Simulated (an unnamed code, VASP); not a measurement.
**Cross-check of Ga2AsP between VASP and the unnamed code**

Wanted: the spread between two codes on one cell, functional and k mesh. The cell is taken from a series of runs on this material, whose earlier steps may have relaxed, scaled, displaced or heated it; both programs get it as it stands.

Calculated with the unnamed code; plane waves, with VASP 6.6.1 beside it; r2SCAN.

### 1. The starting structure

Symmetry: Ima2, No. 46, orthorhombic system. Conventional cell: a = 7.851 Å, b = 7.851 Å, c = 11.103 Å, α = 90.00°, β = 90.00°, γ = 90.00°. Nearest to As lie 4 Ga at 2.40 Å. As has 4 Ga at 2.40 Å nearest. Nearest to Ga lie 3 As at 2.40 Å and 1 P at 2.40 Å. Nearest to Ga lie 2 P at 2.40 Å and 2 As at 2.40 Å. Nearest to Ga lie 3 P at 2.40 Å and 1 As at 2.40 Å. Nearest to P lie 4 Ga at 2.40 Å. Farther neighbours are not listed.

Coordinates:

```
As Ga P
1.0
     0.00000    5.55150    5.55150
     5.55150    0.00000    5.55150
     5.55150    5.55150    0.00000
As Ga P
4 8 4
Direct
  0.37500 0.87500 0.87500
  0.87500 0.37500 0.37500
  0.87500 0.87500 0.37500
  0.87500 0.87500 0.87500
  0.00000 0.00000 0.00000
  0.00000 0.00000 0.50000
  0.00000 0.50000 0.00000
  0.00000 0.50000 0.50000
  0.50000 0.00000 0.00000
  0.50000 0.00000 0.50000
  0.50000 0.50000 0.00000
  0.50000 0.50000 0.50000
  0.37500 0.37500 0.37500
  0.37500 0.37500 0.87500
  0.37500 0.87500 0.37500
  0.87500 0.37500 0.87500
```

### 2. VASP: relaxation of cell and atoms, r2SCAN

The relaxed volume is the usual yardstick between codes: in a stiff, nearly cubic crystal its relative difference is about their pressure difference at one cell divided by the bulk modulus.

Lines of VASP's logs that name or quote its potential files are left out.

INCAR

```
SYSTEM = Ga2AsP
PREC = Accurate
ENCUT = 550
EDIFF = 1E-07
NELM = 120
ISMEAR = -1
SIGMA = 0.02
LREAL = .FALSE.
ALGO = Normal
METAGGA = R2SCAN
LASPH = .TRUE.
NBANDS = 89
LORBIT = 11
LWAVE = .FALSE.
LCHARG = .FALSE.
ISIF = 3
IBRION = 2
NSW = 80
EDIFFG = -0.005
GGA_COMPAT = .FALSE.
NELMIN = 4
EFERMI = MIDGAP
LMIXTAU = .TRUE.
KPAR = 4
```

POSCAR

```
Ga2AsP
1.0
    0.0000000000      5.5515000000      5.5515000000
    5.5515000000      0.0000000000      5.5515000000
    5.5515000000      5.5515000000      0.0000000000
As Ga P
4 8 4
Direct
    0.3750000000      0.8750000000      0.8750000000
    0.8750000000      0.3750000000      0.3750000000
    0.8750000000      0.8750000000      0.3750000000
    0.8750000000      0.8750000000      0.8750000000
    1.0000000000      0.0000000000      0.0000000000
    1.0000000000      0.0000000000      0.5000000000
    1.0000000000      0.5000000000      0.0000000000
    1.0000000000      0.5000000000      0.5000000000
    0.5000000000      0.0000000000      0.0000000000
    0.5000000000      0.0000000000      0.5000000000
    0.5000000000      0.5000000000      0.0000000000
    0.5000000000      0.5000000000      0.5000000000
    0.3750000000      0.3750000000      0.3750000000
    0.3750000000      0.3750000000      0.8750000000
    0.3750000000      0.8750000000      0.3750000000
    0.8750000000      0.3750000000      0.8750000000
```

KPOINTS

```
Automatic mesh
0
Gamma
4 4 4
0 0 0
```

Potentials, in the order of the species: As, Ga_d and P (PBE family, release 64).

The run is started by

```sh
> mpirun -np 4 vasp_std
```

Numbers of over 12 decimals in the logs are rounded to 6 here.

Output:

```text
[banner, memory and clock lines left out]
running    4 mpi-ranks, on    1 nodes
 distrk:  each k-point on    1 cores,    4 groups
 distr:  one band on    1 cores,    1 groups

 POSCAR found type information on POSCAR AsGaP
 POSCAR found :  3 types and      16 ions
|                                                                             |
|               ----> ADVICE to this user running VASP <----                  |
|                                                                             |
|     You enforced a specific xc type in the INCAR file but a different       |
|     [... a line on the potential file left out ...]
|     I HOPE YOU KNOW WHAT YOU ARE DOING!                                     |
|                                                                             |

 LDA part: xc-table for (None), standard interpolation
 POSCAR, INCAR and KPOINTS ok, starting setup
 FFT: planning ... GRIDC
 FFT: planning ... GRID_SOFT
 FFT: planning ... GRID
 WAVECAR not read
 entering main loop
       N       E                     dE             d eps       ncg     rms          rms(c)
DAV:   1     0.148351266435E+04    0.14835E+04   -0.64950E+04  3644   0.252E+03
DAV:   2     0.157550373066E+03   -0.13260E+04   -0.12628E+04  3260   0.738E+02
DAV:   3    -0.180072976610E+03   -0.33762E+03   -0.31817E+03  4015   0.230E+02
DAV:   4    -0.209329083662E+03   -0.29256E+02   -0.28747E+02  3662   0.658E+01
DAV:   5    -0.211160953169E+03   -0.18319E+01   -0.18213E+01  4470   0.174E+01    0.115E+01
DAV:   6    -0.200611621564E+03    0.10549E+02   -0.57354E+00  4524   0.205E+01    0.696E+00
DAV:   7    -0.189609781644E+03    0.11002E+02   -0.25992E+00  3552   0.768E+00    0.339E+00
DAV:   8    -0.194092888515E+03   -0.44831E+01   -0.37128E+00  3388   0.731E+00    0.130E+00
DAV:   9    -0.193608166383E+03    0.48472E+00   -0.32873E-01  3997   0.373E+00    0.107E+00
DAV:  10    -0.193546202529E+03    0.61964E-01   -0.75283E-02  3515   0.227E+00    0.740E-01
DAV:  11    -0.193695332128E+03   -0.14913E+00   -0.38629E-01  3426   0.326E+00    0.193E-01
DAV:  12    -0.193773681186E+03   -0.78349E-01   -0.69938E-02  3564   0.157E+00    0.235E-01
DAV:  13    -0.193773009245E+03    0.67194E-03   -0.13228E-02  3565   0.520E-01    0.314E-01
DAV:  14    -0.193780351448E+03   -0.73422E-02   -0.23923E-03  3688   0.442E-01    0.154E-01
[...]
DAV:  19    -0.193781946388E+03   -0.38228E-04   -0.80399E-05  4750   0.935E-02    0.639E-02
DAV:  20    -0.193781988556E+03   -0.42168E-04   -0.29988E-04  3616   0.145E-01    0.183E-02
DAV:  21    -0.193782114663E+03   -0.12611E-03   -0.61941E-05  3516   0.622E-02    0.152E-02
DAV:  22    -0.193782139939E+03   -0.25276E-04   -0.90390E-06  3420   0.292E-02    0.765E-03
DAV:  23    -0.193782141943E+03   -0.20037E-05   -0.17160E-06  3980   0.105E-02    0.596E-03
DAV:  24    -0.193782145334E+03   -0.33908E-05   -0.28144E-06  3378   0.845E-03    0.553E-03
DAV:  25    -0.193782147735E+03   -0.24016E-05   -0.55258E-07  2756   0.646E-03    0.307E-03
DAV:  26    -0.193782147688E+03    0.47403E-07   -0.52710E-07  2630   0.414E-03
   1 F= -.19378215E+03 E0= -.19378215E+03  d E =-.193782E+03
[... from here on, the cycles between the ionic steps are left out ...]
   3 F= -.19391186E+03 E0= -.19391186E+03  d E =-.129714E+00
   4 F= -.19391734E+03 E0= -.19391734E+03  d E =-.548009E-02
   5 F= -.19391861E+03 E0= -.19391861E+03  d E =-.674368E-02
   6 F= -.19391860E+03 E0= -.19391860E+03  d E =-.674157E-02
   7 F= -.19391859E+03 E0= -.19391859E+03  d E =-.673242E-02
   8 F= -.19391899E+03 E0= -.19391899E+03  d E =-.400333E-03
 trial-energy change:   -0.000400  1 .order   -0.000402   -0.000620   -0.000185
 step:   1.4308(harm=  1.4128)  dis= 0.00194  next Energy=  -193.919035 (dE=-0.441E-03)
 bond charge predicted
       N       E                     dE             d eps       ncg     rms          rms(c)
DAV:   1    -0.193918984830E+03    0.93121E-05   -0.10566E-02  4007   0.360E-01    0.230E-02
DAV:   2    -0.193919031713E+03   -0.46883E-04   -0.40469E-04  4304   0.899E-02    0.104E-02
DAV:   3    -0.193919033294E+03   -0.15809E-05   -0.24761E-05  4351   0.218E-02    0.640E-03
DAV:   4    -0.193919032280E+03    0.10137E-05   -0.33650E-06  4276   0.120E-02    0.304E-03
DAV:   5    -0.193919032025E+03    0.25496E-06   -0.33840E-06  3659   0.892E-03    0.951E-04
DAV:   6    -0.193919033006E+03   -0.98067E-06   -0.10600E-06  3502   0.633E-03    0.880E-04
DAV:   7    -0.193919033092E+03   -0.86078E-07   -0.14865E-07  2356   0.411E-03
   9 F= -.19391903E+03 E0= -.19391903E+03  d E =-.439218E-03
 curvature:  -0.71 expect dE=-0.809E-05 dE for cont linesearch -0.346E-07
 trial: gam= 0.03266 g(F)=  0.988E-05 g(S)=  0.149E-05 ort =-0.554E-05 (trialstep = 0.108E+01)
 search vector abs. value=  0.117E-04
 reached required accuracy - stopping structural energy minimisation
```

OUTCAR, selected parts (step 2):

```text
ion  position               nearest neighbor table
   1  0.375  0.875  0.875-   5 2.40  10 2.40  11 2.40   9 2.40
   2  0.875  0.375  0.375-   6 2.40   7 2.40  12 2.40   8 2.40
   3  0.875  0.875  0.375-   5 2.40   8 2.40  10 2.40   6 2.40
   4  0.875  0.875  0.875-   6 2.40   7 2.40   9 2.40   5 2.40
   5  0.000  0.000  0.000-   1 2.40   3 2.40  16 2.40   4 2.40
   6  0.000  0.000  0.500-   2 2.40   4 2.40  15 2.40   3 2.40
   7  0.000  0.500  0.000-   2 2.40   4 2.40  14 2.40  16 2.40
   8  0.000  0.500  0.500-   3 2.40  13 2.40  16 2.40   2 2.40
   9  0.500  0.000  0.000-   4 2.40  14 2.40  15 2.40   1 2.40
  10  0.500  0.000  0.500-   1 2.40   3 2.40  13 2.40  15 2.40
  11  0.500  0.500  0.000-   1 2.40  13 2.40  16 2.40  14 2.40
  12  0.500  0.500  0.500-   2 2.40  14 2.40  15 2.40  13 2.40
  13  0.375  0.375  0.375-   8 2.40  10 2.40  11 2.40  12 2.40
  14  0.375  0.375  0.875-   7 2.40   9 2.40  12 2.40  11 2.40
  15  0.375  0.875  0.375-   6 2.40   9 2.40  12 2.40  10 2.40
  16  0.875  0.375  0.875-   5 2.40   8 2.40  11 2.40   7 2.40

  LATTYP: Found a face centered cubic cell.
 ALAT       =    11.1030000000

 Subroutine GETGRP returns: Found  4 space group operations
 (whereof  2 operations were pure point group operations)

The static configuration has the point symmetry C_1h.
 The point group associated with its full space group is C_2v.

 Found     18 irreducible k-points:

   k-points           NKPTS =     18   k-points in BZ     NKDIM =     18   number of bands    NBANDS=     89

   dimension x,y,z NGX =    60 NGY =   60 NGZ =   60
   dimension x,y,z NGXF=   120 NGYF=  120 NGZF=  120

   ENCUT  =  550.0 eV  40.42 Ry    6.36 a.u.  15.01 15.01 15.01*2*pi/ulx,y,z

   NELECT =     144.0000    total number of electrons

 k-points in reciprocal lattice and weights: Automatic mesh
   0.00000000  0.00000000  0.00000000       0.016
   0.25000000  0.00000000  0.00000000       0.062
   0.00000000  0.00000000  0.25000000       0.062
   0.50000000  0.00000000  0.00000000       0.031
   0.00000000  0.00000000  0.50000000       0.031
   0.25000000  0.25000000  0.00000000       0.031
   0.00000000  0.25000000  0.25000000       0.062
   0.50000000  0.25000000  0.00000000       0.062
   0.00000000  0.50000000  0.25000000       0.125
[...]
-0.25000000  0.50000000  0.25000000       0.062
   0.25000000 -0.25000000  0.50000000       0.031

 average (electrostatic) potential at core
       1 -54.3766       2 -54.3766       3 -54.3439       4 -54.3439       5 -70.6948
       6 -70.6948       7 -70.7761       8 -70.7761       9 -70.7761      10 -70.7761
      11 -70.8572      12 -70.8572      13 -87.1370      14 -87.1370      15 -87.1066
      16 -87.1066

 E-fermi :   4.8158

 k-point     1 :       0.0000    0.0000    0.0000
  band No.  band energies     occupation
    ...
     68       3.0021      2.00000
     69       3.0686      2.00000
     70       4.0371      2.00000
     71       4.0647      2.00000
     72       4.0741      2.00000
     73       5.5576      0.00000
     74       5.6447      0.00000
     75       5.6612      0.00000
     76       5.6927      0.00000
     77       5.6991      0.00000
    ...

 k-point     2 :       0.2500    0.0000    0.0000
  band No.  band energies     occupation
    ...
     68       2.5935      2.00000
     69       2.9825      2.00000
     70       3.0139      2.00000
     71       3.8247      2.00000
     72       3.8377      2.00000
     73       5.7956      0.00000
     74       5.9867      0.00000
     75       6.0996      0.00000
     76       6.1558      0.00000
     77       6.4386      0.00000
    ...

 k-point     3 :       0.0000    0.0000    0.2500
  band No.  band energies     occupation
    ...
     68       2.5851      2.00000
     69       2.9998      2.00000
     70       3.0532      2.00000
     71       3.7936      2.00000
     72       3.8236      2.00000
     73       5.8083      0.00000
     74       5.9894      0.00000
     75       6.1028      0.00000
     76       6.1597      0.00000
     77       6.4178      0.00000
    ...

  Total       -0.0078612     -0.0078612     -0.0182617      0.0042252      0.0000000      0.0000000
  in kB       -0.0366639     -0.0366639     -0.0851710      0.0197059      0.0000000      0.0000000
  external PRESSURE =      -0.0528329 kB  Pullay stress =       0.0000000 kB

  energy-cutoff  :      550.00
  volume of cell :      343.53
      direct lattice vectors                 reciprocal lattice vectors
    -0.000539412  5.559025441  5.558183695    -0.089935096  0.089935096  0.089957444
     5.559025441 -0.000539412  5.558183695     0.089935096 -0.089935096  0.089957444
     5.558486029  5.558486029  0.000000000     0.089952551  0.089952551 -0.089957444

 POSITION                                       TOTAL-FORCE (eV/Angst)
 -----------------------------------------------------------------------------------
      9.72611      6.94935      6.94815         0.000693     -0.000693     -0.004231
      4.17011      6.94686      6.94815        -0.000693      0.000693     -0.004231
      6.94811      6.94811      9.72501        -0.000000      0.000000      0.002074
      9.72735      9.72735      9.72501        -0.000000      0.000000      0.002074
      5.58285     11.09260      5.58622        -0.000079      0.000079      0.004598
      8.31336      2.80361      5.58622         0.000079     -0.000079      0.004598
      8.28726      5.56128      2.77882        -0.001397     -0.001368      0.001771
      5.55569      2.82971      2.77882         0.001368      0.001397      0.001771
      0.05047      2.77645      2.77882         0.001397      0.001368      0.001771
      2.78204      5.50802      2.77882        -0.001368     -0.001397      0.001771
      2.75589      2.80260      5.53152        -0.000986      0.000986     -0.003567
      5.58184      5.53513      5.53152         0.000986     -0.000986     -0.003567
      4.16886      4.16886      4.16865        -0.000000     -0.000000     -0.002890
      6.94811      6.94811      4.16865        -0.000000     -0.000000     -0.002890
      6.94795      4.16902      6.94829        -0.003233      0.003233      0.000475
      6.94826      9.72719      6.94829         0.003233     -0.003233      0.000475
 -----------------------------------------------------------------------------------
    total drift:                                0.000016      0.000016      0.004808

  FREE ENERGIE OF THE ION-ELECTRON SYSTEM (eV)
  ---------------------------------------------------
  free  energy   TOTEN  =      -193.9190330916 eV

  energy  without entropy=     -193.9190330916  energy(sigma->0) =     -193.91903309

 reached required accuracy - stopping structural energy minimisation

 total charge
# of ion       s       p       d       tot
------------------------------------------
    1        1.201   1.659   0.033   2.892
    2        1.201   1.659   0.033   2.892
    3        1.201   1.662   0.033   2.896
    4        1.201   1.662   0.033   2.896
    5        0.844   0.834  10.008  11.686
    6        0.844   0.834  10.008  11.686
    7        0.838   0.817  10.008  11.662
    8        0.838   0.817  10.008  11.662
    9        0.838   0.817  10.008  11.662
   10        0.838   0.817  10.008  11.662
   11        0.832   0.799  10.006  11.637
   12        0.832   0.799  10.006  11.637
   13        1.011   1.517   0.000   2.528
   14        1.011   1.517   0.000   2.528
   15        1.011   1.521   0.000   2.532
   16        1.011   1.521   0.000   2.532
--------------------------------------------------
tot         15.551  19.249  80.192 114.992

[... 3 further parts left out ...]
```

CONTCAR:

```
Ga2AsP
   1.00000000000000
    -0.0005394119506982    5.5590254409408573    5.5581836953794408
     5.5590254409408573   -0.0005394119506982    5.5581836953794408
     5.5584860289901590    5.5584860289901590    0.0000000000000000
  As              Ga              P
     4     8     4
Direct
     0.3753098260862330    0.8747653510148758    0.8749624114494455
     0.8747653510148758    0.3753098260862330    0.3749624114494456
     0.8748366059858326    0.8748366059858326    0.3751633940141675
     0.8748366059858326    0.8748366059858326    0.8751633940141674
     0.9980416453549189    0.0070020036838197    0.9974781754806307
     0.0070020036838197    0.9980416453549189    0.4974781754806307
     0.0048142498956728    0.4951365324994352    0.9957359276517298
     0.0048142498956728    0.4951365324994352    0.5043132899531622
     0.4951365324994352    0.0048142498956728    0.0043132899531621
     0.4951365324994352    0.0048142498956728    0.4957359276517299
     0.5018020203852515    0.4934005264596480    0.0023987265775504
     0.4934005264596480    0.5018020203852515    0.5023987265775504
     0.3750014387216414    0.3750014387216414    0.3749985612783586
     0.3750014387216414    0.3750014387216414    0.8749985612783586
     0.3751271694524096    0.8749738033576800    0.3749495135949552
     0.8749738033576800    0.3751271694524096    0.8749495135949552
```

The run keeps the 4 symmetry operations of its start, so it cannot find a distortion of lower symmetry.

(Part 1 of 2 ends here.)

[Lines on the potential files, build, host, timing and source positions are cut from VASP's logs without a mark.]

[Logs are printed without paths, hosts, clocks, repeated set-up lines and the standing remarks that a program may print on its own settings, such as how far it seeks lower states.]

[Hosts, paths, dates, database ids (printed as entryN), source tags and the programs' standing remarks are cut or masked in the printed files.]

[VASP runs that did not converge can be left out without a line of their own.]
